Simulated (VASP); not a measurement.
# Driving VASP from ASE on NbSb2, part 3 of 5

Do ASE scripts that read NbSb2 from different structure formats give one answer, and do several routes find one equilibrium volume? All runs use r2SCAN. Left out of this account: at least 1 further run (self-consistent run: a reference on another mesh). The start is a cell from a database of measured crystal structures.

VASP 6.6.1; r2SCAN; plane waves and PAW (Nb_sv, Sb).

So far. Step 2 (A single point (r2SCAN, through ASE)): The pressure is 2.62 GPa and the largest force 0.767 eV/Å, so the cell is not at a minimum at these settings. Step 3 (Self-consistent run (r2SCAN, through ASE)): The energy lies -1.46 meV an atom from the first script, since this cell and mesh sample the zone at other points.

## (4) Full relaxation (r2SCAN, through ASE)

System of this step: NbSb2. The structure is monoclinic, space group C2/m (No. 12). Conventional cell: a = 10.239 Å, b = 3.632 Å, c = 8.333 Å, α = 90.00°, β = 120.07°, γ = 90.00°. Nearest to Nb lie 8 Sb at 2.84 to 2.97 Å. Sb has 1 Sb at 2.71 Å and 3 Nb at 2.84 to 2.85 Å nearest. Sb has 5 Nb at 2.91 to 2.97 Å and 3 Sb at 3.25 to 3.28 Å nearest. Farther neighbours are not listed.

Properties are meant for the cell that this level of theory prefers, so cell and atoms are relaxed first (ISIF = 3) until forces and stress are small; EDIFFG sets the threshold.

The input, run.py:

```python
import numpy as np
from ase.calculators.vasp import Vasp
from ase import Atoms

atoms = Atoms(['Nb', 'Nb', 'Sb', 'Sb', 'Sb', 'Sb'],
              cell=[[0.0, -3.6319, 0.0], [-5.1195, 1.81595, 0.0], [-0.94418638, 1.81595, -7.21149397]],
              scaled_positions=[[0.157, 0.618, 0.696], [0.843, 0.382, 0.304], [0.858, 0.743, 0.973], [0.142, 0.257, 0.027], [0.404, 0.201, 0.607], [0.596, 0.799, 0.393]],
              pbc=True)

calc = Vasp(
    xc='r2scan',
    pp='PBE',
    prec='Accurate',
    encut=400,
    ediff=1e-06,
    nelm=100,
    ismear=-1,
    sigma=0.05,
    lreal=False,
    algo='Normal',
    lasph=True,
    nbands=29,
    lorbit=11,
    lwave=False,
    lcharg=False,
    kpar=4,
    ibrion=2,
    nsw=60,
    isif=3,
    ediffg=-0.01,
    pp_version='64',
    setups={'Nb': '_sv', 'Sb': ''},
    kpts=(9, 9, 9),
    gamma=True,
    txt='vasp.out',
)
atoms.calc = calc

print("energy (eV):", round(atoms.get_potential_energy(), 6))
print("Fermi level (eV):", round(calc.get_fermi_level(), 4))
print("forces (eV/A):")
print(np.round(atoms.get_forces(), 4))
print("stress (GPa, Voigt, tension positive):", np.round(atoms.get_stress() * 160.21766, 3))
print("cell (A, degrees):", np.round(atoms.cell.cellpar(), 4))
print("volume (A^3):", round(atoms.get_volume(), 4))
print("positions:")
print(np.round(atoms.get_scaled_positions(), 5))
```

The projector-augmented-wave data sets are Nb_sv and Sb (PBE family, release 64).

Command:

```bash
$ export ASE_VASP_COMMAND="mpirun -np 4 vasp_std"
$ python run.py
```

Log:

```text
energy (eV): -154.388753
Fermi level (eV): 9.6488
forces (eV/A):
[[ 0.0038  0.     -0.0006]
 [-0.0038 -0.      0.0006]
 [ 0.0008  0.     -0.0062]
 [-0.0008 -0.      0.0062]
 [ 0.0005 -0.      0.0022]
 [-0.0005  0.     -0.0022]]
stress (GPa, Voigt, tension positive): [-0.031 -0.005 -0.033 -0.    -0.03  -0.   ]
cell (A, degrees): [  3.6755   5.4583   7.5486  78.5791 104.0905 109.6753]
volume (A^3): 137.1858
positions:
[[0.15185 0.61307 0.69063]
 [0.84815 0.38693 0.30937]
 [0.85096 0.7377  0.96422]
 [0.14904 0.2623  0.03578]
 [0.40465 0.1997  0.60961]
 [0.59535 0.8003  0.39039]]
```

Run time: 22 min. Hardware: 4 MPI ranks of Intel Xeon 6975P-C (Granite Rapids), shared host; peak memory 2.2 GiB.

ASE turned this into the INCAR:

```
ENCUT = 400.000000
SIGMA = 0.050000
EDIFF = 1.00e-06
EDIFFG = -1.00e-02
ALGO = Normal
METAGGA = R2SCAN
PREC = Accurate
IBRION = 2
ISIF = 3
ISMEAR = -1
KPAR = 4
LORBIT = 11
NBANDS = 29
NELM = 100
NSW = 60
LASPH = .TRUE.
LCHARG = .FALSE.
LWAVE = .FALSE.
LREAL = .FALSE.
```

The KPOINTS that ASE wrote:

```
KPOINTS created by Atomic Simulation Environment
0
Gamma
9 9 9
0 0 0
```

vasp.out:

```text
[banner, memory and clock lines left out]
running    4 mpi-ranks, on    1 nodes
 distrk:  each k-point on    1 cores,    4 groups
 distr:  one band on    1 cores,    1 groups

 POSCAR found type information on POSCAR NbSb
 POSCAR found :  2 types and       6 ions
 [... a notice as in an earlier step ...]

 LDA part: xc-table for (None), standard interpolation
 POSCAR, INCAR and KPOINTS ok, starting setup
 FFT: planning ... GRIDC
 FFT: planning ... GRID_SOFT
 FFT: planning ... GRID
 WAVECAR not read
 entering main loop
       N       E                     dE             d eps       ncg     rms          rms(c)
DAV:   1     0.252003270699E+03    0.25200E+03   -0.19000E+04 12442   0.122E+03
DAV:   2    -0.129856129512E+03   -0.38186E+03   -0.37064E+03 14702   0.400E+02
DAV:   3    -0.164920797577E+03   -0.35065E+02   -0.34032E+02 19453   0.102E+02
DAV:   4    -0.168783968040E+03   -0.38632E+01   -0.38273E+01 19485   0.289E+01
DAV:   5    -0.168970575168E+03   -0.18661E+00   -0.18619E+00 18281   0.598E+00    0.138E+01
DAV:   6    -0.154202786289E+03    0.14768E+02   -0.74664E+00 19175   0.233E+01    0.429E+00
DAV:   7    -0.154270354719E+03   -0.67568E-01   -0.71171E-01 18287   0.481E+00    0.261E+00
DAV:   8    -0.154295070684E+03   -0.24716E-01   -0.22555E-01 17387   0.213E+00    0.127E+00
DAV:   9    -0.154293025489E+03    0.20452E-02   -0.57531E-02 16516   0.173E+00    0.307E-01
DAV:  10    -0.154292867148E+03    0.15834E-03   -0.13557E-02 21363   0.491E-01    0.238E-01
DAV:  11    -0.154293325479E+03   -0.45833E-03   -0.90433E-04 16516   0.211E-01    0.106E-01
DAV:  12    -0.154293385095E+03   -0.59615E-04   -0.27744E-04 16114   0.114E-01    0.121E-02
DAV:  13    -0.154293389396E+03   -0.43011E-05   -0.39342E-05 17215   0.350E-02    0.866E-03
DAV:  14    -0.154293388298E+03    0.10980E-05   -0.47121E-06 13321   0.140E-02    0.345E-03
DAV:  15    -0.154293387949E+03    0.34896E-06   -0.83818E-07  9010   0.738E-03
   1 F= -.15429339E+03 E0= -.15429003E+03  d E =-.154293E+03
 curvature:   0.00 expect dE= 0.000E+00 dE for cont linesearch  0.000E+00
 trial: gam= 0.00000 g(F)=  0.812E-01 g(S)=  0.131E+00 ort = 0.000E+00 (trialstep = 0.100E+01)
 search vector abs. value=  0.213E+00
 bond charge predicted
       N       E                     dE             d eps       ncg     rms          rms(c)
DAV:   1    -0.155049647778E+03   -0.75626E+00   -0.33018E+01 14880   0.530E+01    0.612E+00
DAV:   2    -0.154492208306E+03    0.55744E+00   -0.60378E+00 18971   0.187E+01    0.236E+00
DAV:   3    -0.154340339459E+03    0.15187E+00   -0.59147E-01 16135   0.364E+00    0.151E+00
DAV:   4    -0.154315681119E+03    0.24658E-01   -0.22699E-01 21964   0.301E+00    0.593E-01
DAV:   5    -0.154320050321E+03   -0.43692E-02   -0.12582E-02 14972   0.601E-01    0.387E-01
DAV:   6    -0.154323852783E+03   -0.38025E-02   -0.98091E-03 22115   0.388E-01    0.131E-01
DAV:   7    -0.154324295787E+03   -0.44300E-03   -0.10299E-03 21171   0.195E-01    0.325E-02
DAV:   8    -0.154324306472E+03   -0.10685E-04   -0.15720E-04 18468   0.632E-02    0.148E-02
DAV:   9    -0.154324303194E+03    0.32775E-05   -0.61534E-06 14591   0.189E-02    0.346E-03
DAV:  10    -0.154324304796E+03   -0.16013E-05   -0.69002E-07  9028   0.683E-03    0.217E-03
DAV:  11    -0.154324304755E+03    0.41072E-07   -0.23690E-07  8920   0.462E-03
   2 F= -.15432430E+03 E0= -.15432054E+03  d E =-.309168E-01
[... from here on, the cycles between the ionic steps are left out ...]
   3 F= -.15435328E+03 E0= -.15434971E+03  d E =-.598948E-01
   4 F= -.15438039E+03 E0= -.15437701E+03  d E =-.271092E-01
   5 F= -.15438191E+03 E0= -.15437859E+03  d E =-.286264E-01
   6 F= -.15438892E+03 E0= -.15438582E+03  d E =-.700864E-02
   7 F= -.15438920E+03 E0= -.15438614E+03  d E =-.728851E-02
   8 F= -.15439134E+03 E0= -.15438827E+03  d E =-.214053E-02
   9 F= -.15439135E+03 E0= -.15438828E+03  d E =-.215308E-02
  10 F= -.15439170E+03 E0= -.15438857E+03  d E =-.346749E-03
  11 F= -.15439179E+03 E0= -.15438867E+03  d E =-.434639E-03
 curvature:  -0.50 expect dE=-0.906E-04 dE for cont linesearch -0.397E-07
 trial: gam= 0.14219 g(F)=  0.119E-04 g(S)=  0.168E-03 ort = 0.116E-04 (trialstep = 0.972E+00)
 search vector abs. value=  0.218E-03
 bond charge predicted
       N       E                     dE             d eps       ncg     rms          rms(c)
DAV:   1    -0.154392186054E+03   -0.40106E-03   -0.22549E-02 13512   0.126E+00    0.129E-01
DAV:   2    -0.154391927126E+03    0.25893E-03   -0.20142E-03 16772   0.354E-01    0.557E-02
DAV:   3    -0.154391872965E+03    0.54161E-04   -0.17047E-04 16134   0.876E-02    0.270E-02
DAV:   4    -0.154391869049E+03    0.39161E-05   -0.71632E-05 23380   0.516E-02    0.124E-02
DAV:   5    -0.154391872165E+03   -0.31154E-05   -0.37639E-06 12605   0.113E-02    0.762E-03
DAV:   6    -0.154391875527E+03   -0.33622E-05   -0.18943E-06  9829   0.892E-03    0.145E-03
DAV:   7    -0.154391875889E+03   -0.36274E-06   -0.73475E-07  8195   0.706E-03
  12 F= -.15439188E+03 E0= -.15438875E+03  d E =-.904992E-04
 trial-energy change:   -0.000090  1 .order   -0.000089   -0.000177   -0.000002
 step:   0.9843(harm=  0.9843)  dis= 0.00070  next Energy=  -154.391875 (dE=-0.894E-04)
 reached required accuracy - stopping structural energy minimisation
```

OUTCAR, selected parts (step 4):

```text
  LATTYP: Found a base centered monoclinic cell.
 ALAT       =    10.2390000000
 B/A-ratio  =     0.3547123743
 C/A-ratio  =     0.8138490093
 COS(beta)  =    -0.5010576763

The static configuration has the point symmetry C_2h.

 Found    205 irreducible k-points:

   NELECT =      46.0000    total number of electrons

 E-fermi :   9.6488

 k-point     1 :       0.0000    0.0000    0.0000
  band No.  band energies     occupation
    ...
     19       7.9573      2.00000
     20       8.1310      2.00000
     21       8.6707      2.00000
     22       8.7005      2.00000
     23       9.2347      1.99949
     24      10.1752      0.00005
     25      11.0900      0.00000
     26      11.9625      0.00000
     27      12.0502      0.00000
     28      12.6586      0.00000
    ...

 k-point     2 :       0.1111    0.0000    0.0000
  band No.  band energies     occupation
    ...
     19       7.9023      2.00000
     20       8.0430      2.00000
     21       8.3320      2.00000
     22       8.5341      2.00000
     23       9.1908      1.99979
     24      10.3922      0.00000
     25      11.3313      0.00000
     26      11.4321      0.00000
     27      11.7977      0.00000
     28      12.2250      0.00000
    ...

  Total        0.0263076      0.0039099      0.0282960      0.0000000      0.0000000      0.0256301
  in kB        0.3072435      0.0456636      0.3304660      0.0000000      0.0000000      0.2993306
  external PRESSURE =       0.2277910 kB  Pullay stress =       0.0000000 kB

  energy-cutoff  :      400.00
  volume of cell :      137.19
      direct lattice vectors                 reciprocal lattice vectors
     0.000000000 -3.675482798  0.000000000    -0.097353434 -0.272073100 -0.056267591
    -5.139589965  1.837741399  0.006339935    -0.194537009 -0.000000000  0.025164736
    -0.939262882  1.837741399 -7.261009796    -0.000169860 -0.000000000 -0.137699919

 POSITION                                       TOTAL-FORCE (eV/Angst)
 -----------------------------------------------------------------------------------
     -3.79960      1.83774     -5.01079         0.003776      0.000000     -0.000624
     -2.27926     -1.83774     -2.24388        -0.003776     -0.000000      0.000624
     -4.69715      0.00000     -6.99652         0.000835      0.000000     -0.006160
     -1.38170     -0.00000     -0.25815        -0.000835     -0.000000      0.006160
     -1.59896     -0.00000     -4.42508         0.000455     -0.000000      0.002170
     -4.47990     -0.00000     -2.82959        -0.000455      0.000000     -0.002170
 -----------------------------------------------------------------------------------
    total drift:                               -0.000000      0.000000     -0.000000

  FREE ENERGIE OF THE ION-ELECTRON SYSTEM (eV)
  ---------------------------------------------------
  free  energy   TOTEN  =      -154.3918758895 eV

  energy  without entropy=     -154.3856310934  energy(sigma->0) =     -154.38875349

 reached required accuracy - stopping structural energy minimisation

 total charge
# of ion       s       p       d       tot
------------------------------------------
    1        2.140   5.993   2.469  10.603
    2        2.140   5.993   2.469  10.603
    3        1.128   1.292   0.059   2.479
    4        1.128   1.292   0.059   2.479
    5        1.115   1.300   0.052   2.467
    6        1.115   1.300   0.052   2.467
--------------------------------------------------
tot          8.766  17.170   5.161  31.097

[... 5 parts as in an earlier step ...]

[... 6 further parts left out ...]
```

CONTCAR:

```
Nb Sb
   1.00000000000000
     0.0000000000000000   -3.6754827978998779    0.0000000000000000
    -5.1395899652987387    1.8377413989499389    0.0063399349827691
    -0.9392628823162128    1.8377413989499389   -7.2610097964709643
  Nb              Sb
     2     4
Direct
     0.1518487819736501    0.6130671058011419    0.6906304581461656
     0.8481512180263500    0.3869328941988581    0.3093695418538345
     0.8509612062060604    0.7377047371102144    0.9642176753019136
     0.1490387937939396    0.2622952628897857    0.0357823246980864
     0.4046526926284810    0.1997000440224796    0.6096053412344747
     0.5953473073715264    0.8002999559775202    0.3903946587655249
```

The run keeps the 4 symmetry operations of its start, so it cannot find a distortion of lower symmetry.

Relaxation path:

```
step  energy less that of the first step (eV)  largest force (eV/Å)  pressure (GPa)  volume (Å³)
   1                                   0.0000                0.7673            2.62       134.09
   2                                  -0.0309                0.2563           -3.20       141.29
   3                                  -0.0599                0.4306           -0.97       138.23
   4                                  -0.0870                0.1550            0.02       137.25
   5                                  -0.0885                0.1672            0.33       136.96
   6                                  -0.0955                0.1032           -0.14       137.57
   7                                  -0.0958                0.0893           -0.26       137.72
   8                                  -0.0979                0.0535            0.12       137.17
   9                                  -0.0980                0.0505            0.15       137.12
  10                                  -0.0983                0.0169           -0.15       137.40
  11                                  -0.0984                0.0087           -0.06       137.32
  12                                  -0.0985                0.0062            0.02       137.19
```

```
     cell as run  before   after  change
           a (Å)   3.632   3.675  +1.2 %
           b (Å)   5.432   5.458  +0.5 %
           c (Å)   7.496   7.549  +0.7 %
           α (°)   78.48   78.58  +0.1 %
           β (°)  104.02  104.09  +0.1 %
           γ (°)  109.53  109.68  +0.1 %
volume (Å³/atom)   22.35   22.86  +2.3 %
```

The atoms that moved most (Å, as changes of fractional coordinates times the final cell):

```
atom      dx     dy      dz  length
 Sb3   0.035  0.000   0.064   0.073
 Sb4  -0.035  0.000  -0.064   0.073
 Nb2  -0.030  0.000  -0.039   0.049
 Nb1   0.030  0.000   0.039   0.049
 Sb5   0.004  0.000  -0.019   0.019
 Sb6  -0.004  0.000   0.019   0.019
```

The relaxed structure:

```xyz
6
Lattice="0.0000 -3.6755 0.0000 -5.1396 1.8377 0.0063 -0.9393 1.8377 -7.2610" Properties=species:S:1:pos:R:3 pbc="T T T"
Nb   -3.7996    1.8377   -5.0108
Nb   -2.2793   -1.8377   -2.2439
Sb   -4.6972    0.0000   -6.9965
Sb   -1.3817    0.0000   -0.2582
Sb   -1.5990    0.0000   -4.4251
Sb   -4.4799    0.0000   -2.8296
```

Numbers from this step:

| Quantity | Value |
| --- | --- |
| electrons | 46 |
| bands | 29 |
| irreducible k-points | 205 |
| free energy (TOTEN) | -154.3919 eV |
| energy at zero smearing | -154.3888 eV |
| Fermi energy | 9.649 eV |
| pressure | 0.02278 GPa |
| SCF cycles over all ionic steps | 102 |

It ends with a largest force of 0.006 eV/Å and a pressure of 0.02 GPa.

(Part 3 of 5 ends here.)

[Lines on the potential files, build, host, timing and source positions are cut from VASP's logs without a mark.]

[Logs are printed without paths, hosts, clocks, repeated set-up lines and the standing remarks that a program may print on its own settings, such as how far it seeks lower states.]

[Hosts, paths, dates, database ids (printed as entryN), source tags and the programs' standing remarks are cut or masked in the printed files.]

[A measured line is paired with the nearest computed mode of its activity, which favours agreement.]

[In band tables of VASP the shares of atoms and orbitals are scaled to a sum of 1 inside the atoms' spheres.]
